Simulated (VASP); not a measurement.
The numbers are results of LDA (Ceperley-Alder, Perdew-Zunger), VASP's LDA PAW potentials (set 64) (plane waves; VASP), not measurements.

VASP input:

### INCAR
```
LMAXMIX = 4
NELM = 100   # most electronic steps
NEDOS = 601
ISIF = 2
ISMEAR = -5
LASPH = .True.   # aspherical one-centre terms
SYSTEM = Ru
ENCUT = 400
ALGO = Normal   # blocked Davidson
LWAVE = .False.
LREAL = .False.   # projection in real space or not
PREC = Accurate
EDIFF = 1E-7
LORBIT = 11   # lm-projected
LCHARG = .True.
```

POSCAR:
```
Ru
1.8729720
  0.0000000000   1.0000002350   1.0000002350
  1.0000002350   0.0000000000   1.0000002350
  1.0000002350   1.0000002350   0.0000000000
Ru
1
direct
  0.0000000000   0.0000000000   0.0000000000
```

**KPOINTS**
```
Automatic mesh
0
Gamma
19 19 19
0 0 0
```

POTCAR, in this order: Ru_pv (LDA.64 set). Program: vasp_std.

What VASP printed:

File OUTCAR:
```
 ion  position               nearest neighbor table
   1  0.000  0.000  0.000-
  LATTYP: Found a face centered cubic cell.
 ALAT       =     3.7459448802
 Subroutine PRICEL returns:
 Original cell was already a primitive cell.
 Subroutine GETGRP returns: Found 48 space group operations
The static configuration has the point symmetry O_h .
The dynamic configuration has the point symmetry O_h .
 Subroutine INISYM returns: Found 48 space group operations
 Subroutine IBZKPT returns following result:
 Found    220 irreducible k-points:

 Following reciprocal coordinates:
            Coordinates               Weight
  0.000000  0.000000  0.000000      1.000000
  0.052632  0.000000  0.000000      8.000000
  0.105263  0.000000  0.000000      8.000000
  0.157895  0.000000  0.000000      8.000000
  0.210526  0.000000  0.000000      8.000000
  0.263158  0.000000  0.000000      8.000000
  0.315789  0.000000  0.000000      8.000000
  0.368421  0.000000  0.000000      8.000000
  0.421053  0.000000  0.000000      8.000000
  0.473684  0.000000  0.000000      8.000000
  0.052632  0.052632  0.000000      6.000000
  0.105263  0.052632  0.000000     24.000000
  0.157895  0.052632  0.000000     24.000000
  0.210526  0.052632  0.000000     24.000000
  0.263158  0.052632  0.000000     24.000000
  0.315789  0.052632  0.000000     24.000000
  0.368421  0.052632  0.000000     24.000000
  0.421053  0.052632  0.000000     24.000000
  0.473684  0.052632  0.000000     24.000000
 -0.473684  0.052632  0.000000     24.000000
 -0.421053  0.052632  0.000000     24.000000
 -0.368421  0.052632  0.000000     24.000000
 -0.315789  0.052632  0.000000     24.000000
 -0.263158  0.052632  0.000000     24.000000
 -0.210526  0.052632  0.000000     24.000000
 -0.157895  0.052632  0.000000     24.000000
 -0.105263  0.052632  0.000000     24.000000
 -0.052632  0.052632  0.000000     12.000000
  0.105263  0.105263  0.000000      6.000000
  0.157895  0.105263  0.000000     24.000000
  0.210526  0.105263  0.000000     24.000000
  0.263158  0.105263  0.000000     24.000000
  0.315789  0.105263  0.000000     24.000000
  0.368421  0.105263  0.000000     24.000000
  0.421053  0.105263  0.000000     24.000000
  0.473684  0.105263  0.000000     24.000000
 -0.473684  0.105263  0.000000     24.000000
 -0.421053  0.105263  0.000000     24.000000
 -0.368421  0.105263  0.000000     24.000000
 -0.315789  0.105263  0.000000     24.000000
   k-points           NKPTS =    220   k-points in BZ     NKDIM =    220   number of bands    NBANDS=     11
   number of dos      NEDOS =    601   number of ions     NIONS =      1
   total plane-waves  NPLWV =   5832
   dimension x,y,z NGX =    18 NGY =   18 NGZ =   18
   dimension x,y,z NGXF=    36 NGYF=   36 NGZF=   36
   ions per type =               1
   PREC   = accura    normal or accurate (medium, high low for compatibility)
   ISTART =      0    job   : 0-new  1-cont  2-samecut
   ICHARG =      2    charge: 1-file 2-atom 10-const
   ISPIN  =      1    spin polarized calculation?
   LNONCOLLINEAR =      F non collinear calculations
   LSORBIT =      F    spin-orbit coupling
   INIWAV =      1    electr: 0-lowe 1-rand  2-diag
   ENCUT  =  400.0 eV  29.40 Ry    5.42 a.u.   4.32  4.32  4.32*2*pi/ulx,y,z
   NELM   =    100;   NELMIN=  2; NELMDL= -5     # of ELM steps
   EDIFF  = 0.1E-06   stopping-criterion for ELM
   LREAL  =      F    real-space projection
   NLSPLINE    = F    spline interpolate recip. space projectors
   LMAXMIX     =    4 max onsite mixed and CHGCAR
   VOSKOWN=      0    Vosko Wilk Nusair interpolation
...
```

**OSZICAR**
```
       N       E                     dE             d eps       ncg     rms          rms(c)
DAV:   1     0.841544473382E+02    0.84154E+02   -0.75996E+03  4865   0.112E+03
DAV:   2    -0.102247945580E+02   -0.94379E+02   -0.91252E+02  5054   0.319E+02
DAV:   3    -0.112852297045E+02   -0.10604E+01   -0.10497E+01  5773   0.373E+01
DAV:   4    -0.112889489015E+02   -0.37192E-02   -0.37211E-02  5259   0.235E+00
DAV:   5    -0.112889677212E+02   -0.18820E-04   -0.18826E-04  5700   0.163E-01    0.141E+01
DAV:   6    -0.106299503249E+02    0.65902E+00   -0.14835E+00  5164   0.158E+01    0.385E+00
DAV:   7    -0.105797404890E+02    0.50210E-01   -0.11343E-01  5584   0.384E+00    0.980E-01
DAV:   8    -0.105736513336E+02    0.60892E-02   -0.48806E-03  5140   0.108E+00    0.135E-01
DAV:   9    -0.105736683819E+02   -0.17048E-04   -0.48697E-05  5617   0.939E-02    0.200E-02
DAV:  10    -0.105736798173E+02   -0.11435E-04   -0.27099E-06  5320   0.172E-02    0.276E-03
DAV:  11    -0.105736800119E+02   -0.19463E-06   -0.18603E-08  3433   0.155E-03    0.721E-04
DAV:  12    -0.105736798442E+02    0.16772E-06   -0.36791E-09  2642   0.657E-04    0.291E-05
DAV:  13    -0.105736798308E+02    0.13414E-07   -0.14956E-10  2573   0.149E-04
   1 F= -.10573680E+02 E0= -.10573680E+02  d E =0.000000E+00
```

OUTCAR:
```
------------------------ aborting loop because EDIFF is reached ----------------------------------------
  FORCE on cell =-STRESS in cart. coord.  units (eV):
  Direction    XX          YY          ZZ          XY          YZ          ZX
  --------------------------------------------------------------------------------------
  Total        0.0102119      0.0102119      0.0102119      0.0000000     -0.0000000      0.0000000
  in kB        1.2450715      1.2450715      1.2450715      0.0000000     -0.0000000      0.0000000
  external PRESSURE =       1.2450715 kB  Pullay stress =       0.0000000 kB
  volume of cell :       13.14
      direct lattice vectors                 reciprocal lattice vectors
     0.000000000  1.872972440  1.872972440    -0.266955343  0.266955343  0.266955343
     1.872972440  0.000000000  1.872972440     0.266955343 -0.266955343  0.266955343
     1.872972440  1.872972440  0.000000000     0.266955343  0.266955343 -0.266955343
 POSITION                                       TOTAL-FORCE (eV/Angst)
 -----------------------------------------------------------------------------------
      0.00000      0.00000      0.00000         0.000000      0.000000      0.000000
 -----------------------------------------------------------------------------------
    total drift:                                0.000000      0.000000     -0.000000
  FREE ENERGIE OF THE ION-ELECTRON SYSTEM (eV)
  ---------------------------------------------------
  free  energy   TOTEN  =       -10.5736798308 eV

  energy  without entropy=      -10.5736798308  energy(sigma->0) =      -10.57367983

 total charge

# of ion       s       p       d       tot
------------------------------------------
    1        0.423   6.332   5.989  12.744
```
(Selected blocks of OUTCAR.)

**OUTCAR**
```
 val. band max:       13.2952176995   @ k =   0.4737   0.0526   0.0000

 cond. band min:      13.1255519317   @ k =  -0.2632   0.2632   0.0000


 Fermi energy:        13.2122048289

 k-point     1 :       0.0000    0.0000    0.0000
  band No.  band energies     occupation
      1     -29.0105      2.00000
      2     -29.0105      2.00000
      3     -29.0105      2.00000
      4       5.0800      2.00000
      5      10.4828      2.00000
      6      10.4828      2.00000
      7      10.4828      2.00000
      8      13.0873      2.00000
      9      13.0873      2.00000
     10      23.2825      0.00000
     11      28.2119      0.00000

 k-point     2 :       0.0526    0.0000    0.0000
  band No.  band energies     occupation
      1     -29.0451      2.00000
      2     -29.0149      2.00000
      3     -29.0149      2.00000
      4       5.2035      2.00000
      5      10.4163      2.00000
      6      10.5359      2.00000
      7      10.5359      2.00000
      8      13.0518      2.00000
      9      13.0518      2.00000
     10      23.2825      0.00000
     11      28.4248      0.00000

 k-point     3 :       0.1053    0.0000    0.0000
  band No.  band energies     occupation
      1     -29.1443      2.00000
      2     -29.0277      2.00000
      3     -29.0277      2.00000
      4       5.5573      2.00000
      5      10.2473      2.00000
      6      10.6767      2.00000
      7      10.6767      2.00000
      8      12.9705      2.00000
      9      12.9705      2.00000
     10      23.2826      0.00000
     11      29.0145      0.00000

 k-point     4 :       0.1579    0.0000    0.0000
  band No.  band energies     occupation
      1     -29.2954      2.00000
      2     -29.0471      2.00000
      3     -29.0471      2.00000
      4       6.0809      2.00000
      5      10.0676      2.00000
      6      10.8435      2.00000
      7      10.8435      2.00000
      8      12.9223      2.00000
      9      12.9223      2.39768
...
```

For a metal the tetrahedron method with Blöchl corrections gives inexact stress and forces.

The structure comes from a computed database's Ru entry (Fm-3m); how it stands against other phases isn't given here. It was relaxed first.
